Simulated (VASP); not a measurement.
Output of a VASP run:

OUTCAR:
```
 ion  position               nearest neighbor table
   1  0.667  0.333  0.500-   4 1.80   4 1.92   3 1.95   4 1.96   2 3.14   2 3.14   2 3.14   2 3.14
  LATTYP: Found a base centered orthorhombic cell.
 ALAT       =     3.0294880000
 B/A-ratio  =     1.7915086642
 C/A-ratio  =     1.7146801704
 Subroutine PRICEL returns:
 Original cell was already a primitive cell.
 Subroutine GETGRP returns: Found  1 space group operations
The static configuration has the point symmetry C_1 .
The dynamic configuration has the point symmetry C_1 .
 Subroutine INISYM returns: Found  1 space group operations
 Subroutine IBZKPT returns following result:
 Found    132 irreducible k-points:

 Following reciprocal coordinates:
            Coordinates               Weight
  0.000000  0.000000  0.000000      1.000000
  0.125000  0.000000  0.000000      2.000000
  0.000000  0.125000  0.000000      2.000000
  0.250000  0.000000  0.000000      2.000000
  0.000000  0.250000  0.000000      2.000000
  0.375000  0.000000  0.000000      2.000000
  0.000000  0.375000  0.000000      2.000000
  0.500000  0.000000  0.000000      1.000000
  0.000000  0.500000  0.000000      1.000000
  0.125000  0.125000  0.000000      2.000000
  0.250000  0.125000  0.000000      2.000000
  0.125000  0.250000  0.000000      2.000000
  0.375000  0.125000  0.000000      2.000000
  0.125000  0.375000  0.000000      2.000000
  0.500000  0.125000  0.000000      2.000000
  0.125000  0.500000  0.000000      2.000000
 -0.375000  0.125000  0.000000      2.000000
  0.125000 -0.375000  0.000000      2.000000
 -0.250000  0.125000  0.000000      2.000000
  0.125000 -0.250000  0.000000      2.000000
 -0.125000  0.125000  0.000000      2.000000
  0.250000  0.250000  0.000000      2.000000
  0.375000  0.250000  0.000000      2.000000
  0.250000  0.375000  0.000000      2.000000
  0.500000  0.250000  0.000000      2.000000
  0.250000  0.500000  0.000000      2.000000
 -0.375000  0.250000  0.000000      2.000000
  0.250000 -0.375000  0.000000      2.000000
 -0.250000  0.250000  0.000000      2.000000
  0.375000  0.375000  0.000000      2.000000
  0.500000  0.375000  0.000000      2.000000
  0.375000  0.500000  0.000000      2.000000
 -0.375000  0.375000  0.000000      2.000000
  0.500000  0.500000  0.000000      1.000000
  0.000000  0.000000  0.250000      2.000000
  0.125000  0.000000  0.250000      2.000000
 -0.125000 -0.000000  0.250000      2.000000
  0.000000  0.125000 -0.250000      2.000000
 -0.000000 -0.125000 -0.250000      2.000000
  0.250000  0.000000  0.250000      2.000000
   k-points           NKPTS =    132   k-points in BZ     NKDIM =    132   number of bands    NBANDS=     12
   number of dos      NEDOS =    301   number of ions     NIONS =      4
   total plane-waves  NPLWV =  23040
   dimension x,y,z NGX =    24 NGY =   24 NGZ =   40
   dimension x,y,z NGXF=    48 NGYF=   48 NGZF=   80
   ions per type =               2   2
   PREC   = accura    normal or accurate (medium, high low for compatibility)
   ISTART =      0    job   : 0-new  1-cont  2-samecut
   ICHARG =      2    charge: 1-file 2-atom 10-const
   ISPIN  =      1    spin polarized calculation?
   LNONCOLLINEAR =      F non collinear calculations
   LSORBIT =      F    spin-orbit coupling
   INIWAV =      1    electr: 0-lowe 1-rand  2-diag
   ENCUT  =  520.0 eV  38.22 Ry    6.18 a.u.   5.78  5.78  9.66*2*pi/ulx,y,z
   NELM   =    100;   NELMIN=  2; NELMDL= -5     # of ELM steps
   EDIFF  = 0.1E-05   stopping-criterion for ELM
   LREAL  =      F    real-space projection
   NLSPLINE    = F    spline interpolate recip. space projectors
   LMAXMIX     =    2 max onsite mixed and CHGCAR
   VOSKOWN=      0    Vosko Wilk Nusair interpolation
   EDIFFG = 0.1E-04   stopping-criterion for IOM
   NSW    =      0    number of steps for IOM
   NBLOCK =      1;   KBLOCK =      1    inner block; outer block
...
```

OSZICAR:
```
       N       E                     dE             d eps       ncg     rms          rms(c)
DAV:   1     0.360146503082E+02    0.36015E+02   -0.73875E+03  3168   0.119E+03
DAV:   2    -0.304016390986E+02   -0.66416E+02   -0.60615E+02  4660   0.188E+02
DAV:   3    -0.335044290897E+02   -0.31028E+01   -0.30827E+01  4168   0.406E+01
DAV:   4    -0.335428116464E+02   -0.38383E-01   -0.38347E-01  3912   0.528E+00
DAV:   5    -0.335434970121E+02   -0.68537E-03   -0.68523E-03  4084   0.672E-01    0.121E+01
DAV:   6    -0.300345853154E+02    0.35089E+01   -0.10553E+01  3852   0.206E+01    0.536E+00
DAV:   7    -0.299588626969E+02    0.75723E-01   -0.86081E-01  4084   0.622E+00    0.240E+00
DAV:   8    -0.299431599166E+02    0.15703E-01   -0.46152E-02  3692   0.163E+00    0.560E-01
DAV:   9    -0.299425050626E+02    0.65485E-03   -0.64670E-03  4000   0.629E-01    0.136E-01
DAV:  10    -0.299427580434E+02   -0.25298E-03   -0.78526E-04  3760   0.208E-01    0.554E-02
DAV:  11    -0.299427733838E+02   -0.15340E-04   -0.10695E-04  3892   0.820E-02    0.150E-02
DAV:  12    -0.299427736821E+02   -0.29827E-06   -0.46401E-06  3964   0.183E-02
   1 F= -.29942774E+02 E0= -.29942774E+02  d E =-.909660E-16
```

OUTCAR:
```
------------------------ aborting loop because EDIFF is reached ----------------------------------------
  FORCE on cell =-STRESS in cart. coord.  units (eV):
  Direction    XX          YY          ZZ          XY          YZ          ZX
  --------------------------------------------------------------------------------------
  Total        2.7005642     -1.5025745     -3.1532138      0.9566407      0.1470511      0.6145072
  in kB      101.3177042    -56.3724420   -118.2998631     35.8905127      5.5169501     23.0546126
  external PRESSURE =     -24.4515336 kB  Pullay stress =       0.0000000 kB
  volume of cell :       42.71
      direct lattice vectors                 reciprocal lattice vectors
     1.514744000 -2.713677000  0.000000000     0.330088781 -0.184251847  0.000000000
     1.514744000  2.713677000  0.000000000     0.330088781  0.184251847  0.000000000
     0.000000000  0.000000000  5.194603000     0.000000000  0.000000000  0.192507493
  FREE ENERGIE OF THE ION-ELECTRON SYSTEM (eV)
  ---------------------------------------------------
  free  energy   TOTEN  =       -29.9427736821 eV

  energy  without entropy=      -29.9427736821  energy(sigma->0) =      -29.94277368
```
(Selected blocks of OUTCAR.)

### POSCAR
```
SiC
1
    1.5147440000    -2.7136770000     0.0000000000
    1.5147440000     2.7136770000     0.0000000000
    0.0000000000     0.0000000000     5.1946030000
Si C
2 2
Direct
  0.6666670000   0.3333330000   0.5000000000
  0.3333330000   0.6666670000   0.0000000000
  0.6666670000   0.3333330000   0.8750000000
  0.3652640000   0.6985980000   0.3750000000
```

### Question
Reconstruct the remaining input files.

### Answer
This is not unique; one that fits is the input of the run itself, PBE GGA, plane waves, VASP's PBE PAW potentials (set 64).

INCAR:
```
! general
SYSTEM  =  SiC
PREC    =  Accurate
ENCUT   =  520   ! plane-wave cut-off (eV)
LREAL   =  .FALSE.   ! projection in real space or not
LASPH   =  .TRUE.   ! aspherical one-centre terms

! electronic loop
EDIFF   =  1E-6
NELM    =  100
ALGO    =  Normal   ! blocked Davidson

! smearing
ISMEAR  =  0
SIGMA   =  0.05

! functional
GGA     =  PE   ! PBE

! ions
ISIF    =  2

! output
LWAVE   =  .FALSE.
LCHARG  =  .FALSE.
```

### KPOINTS
```
Automatic mesh
0
Gamma
8 8 4
0 0 0
```

POTCAR, in this order: Si C (PBE.64 set). Program: vasp_std.

The compound is SiC in the wurtzite structure, the rare 2H polytype. The cell was not relaxed at this level, atoms are displaced from their ideal sites.
